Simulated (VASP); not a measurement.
Computed with vdW-DF-cx, VASP's PBE PAW potentials (set 64) (plane waves; VASP 6.6.1).

VASP ran on this input.

### INCAR
```
# general
SYSTEM  =CdF2
PREC    =Accurate
ENCUT   =520
LREAL   =.False.
LASPH   =.True.

# electronic loop
EDIFF   =1E-7
NELM    =100
ALGO    =Normal
LMAXMIX =4

# smearing
ISMEAR  =-5

# functional
GGA     =CX
LUSE_VDW=.True.
AGGAC   =0.0

# ions
ISIF    =2

# output
LWAVE   =.False.
LCHARG  =.True.
LORBIT  =11
NEDOS   =601

# other
LEFG    =.True.
```

**POSCAR**
```
CdF2
1
    0.0000000000     2.7073470273     2.7073470273
    2.7073470273    -0.0000000000     2.7073470273
    2.7073470273     2.7073470273     0.0000000000
Cd F
1 2
Direct
  0.0000000000   0.0000000000   0.0000000000
  0.2500000000   0.2500000000   0.2500000000
  0.7500000000   0.7500000000   0.7500000000
```

### KPOINTS
```
Automatic mesh
0
Gamma
8 8 8
0 0 0
```

POTCAR, in this order: Cd F (PBE.64 set). Program: vasp_std.

Output of the run:

OSZICAR:
```
       N       E                     dE             d eps       ncg     rms          rms(c)
DAV:   1     0.205971512265E+03    0.20597E+03   -0.15765E+04  1002   0.154E+03
DAV:   2     0.298999658696E+01   -0.20298E+03   -0.19851E+03  1103   0.382E+02
DAV:   3    -0.540846953134E+01   -0.83985E+01   -0.83818E+01  1036   0.875E+01
DAV:   4    -0.545174617050E+01   -0.43277E-01   -0.43266E-01  1143   0.626E+00
DAV:   5    -0.545189834684E+01   -0.15218E-03   -0.15218E-03  1048   0.327E-01    0.982E+00
DAV:   6    -0.386205472222E+01    0.15898E+01   -0.48050E+00  1287   0.432E+01    0.732E+00
DAV:   7    -0.389865718345E+01   -0.36602E-01   -0.80277E-01   987   0.938E+00    0.430E+00
DAV:   8    -0.389479201845E+01    0.38652E-02   -0.16881E-01  1039   0.421E+00    0.731E-01
DAV:   9    -0.388568521530E+01    0.91068E-02   -0.40774E-02  1201   0.252E+00    0.108E-01
DAV:  10    -0.388643966266E+01   -0.75445E-03   -0.40257E-03   998   0.751E-01    0.127E-01
DAV:  11    -0.388657412451E+01   -0.13446E-03   -0.18077E-04  1121   0.170E-01    0.542E-02
DAV:  12    -0.388665822126E+01   -0.84097E-04   -0.19780E-04   990   0.118E-01    0.223E-02
DAV:  13    -0.388666601522E+01   -0.77940E-05   -0.11935E-05  1102   0.287E-02    0.321E-03
DAV:  14    -0.388666721820E+01   -0.12030E-05   -0.30869E-06  1010   0.142E-02    0.276E-03
DAV:  15    -0.388666727908E+01   -0.60882E-07   -0.19505E-07   847   0.517E-03
   1 F= -.38866673E+01 E0= -.38866673E+01  d E =0.000000E+00
```

### OUTCAR
```
------------------------ aborting loop because EDIFF is reached ----------------------------------------
  FORCE on cell =-STRESS in cart. coord.  units (eV):
  Direction    XX          YY          ZZ          XY          YZ          ZX
  --------------------------------------------------------------------------------------
  Total        0.0119799      0.0119799      0.0119799      0.0000000      0.0000000      0.0000000
  in kB        0.4836178      0.4836178      0.4836178      0.0000000      0.0000000      0.0000000
  external PRESSURE =       0.4836178 kB  Pullay stress =       0.0000000 kB
  volume of cell :       39.69
      direct lattice vectors                 reciprocal lattice vectors
     0.000000000  2.707347027  2.707347027    -0.184682641  0.184682641  0.184682641
     2.707347027  0.000000000  2.707347027     0.184682641 -0.184682641  0.184682641
     2.707347027  2.707347027  0.000000000     0.184682641  0.184682641 -0.184682641
 POSITION                                       TOTAL-FORCE (eV/Angst)
 -----------------------------------------------------------------------------------
      0.00000      0.00000      0.00000        -0.000000      0.000000      0.000000
      1.35367      1.35367      1.35367        -0.000000     -0.000000     -0.000000
      4.06102      4.06102      4.06102         0.000000      0.000000      0.000000
 -----------------------------------------------------------------------------------
    total drift:                                0.000000      0.000000      0.000000
  FREE ENERGIE OF THE ION-ELECTRON SYSTEM (eV)
  ---------------------------------------------------
  free  energy   TOTEN  =        -3.8866672791 eV

  energy  without entropy=       -3.8866672791  energy(sigma->0) =       -3.88666728

 total charge

# of ion       s       p       d       tot
------------------------------------------
    1        0.231   0.192   9.687  10.110
    2        1.735   4.331   0.000   6.066
    3        1.735   4.331   0.000   6.066
--------------------------------------------------
tot          3.701   8.853   9.687  22.241

 Electric field gradients after diagonalization (V/A^2)
 (convention: |V_zz| > |V_xx| > |V_yy|)
----------------------------------------------------------------------
 ion       V_xx      V_yy      V_zz     asymmetry (V_yy - V_xx)/ V_zz
----------------------------------------------------------------------
   1       0.002     0.002    -0.004       0.000
   2      -0.008    -0.008     0.017       0.000
   3      -0.008    -0.008     0.017       0.000
```
(Selected blocks of OUTCAR.)

The compound is CdF2 in the fluorite structure. It was relaxed first. Cd and F both sit on sites of cubic symmetry, where the electric field gradient is exactly zero, so the small values in the last table are numerical noise.
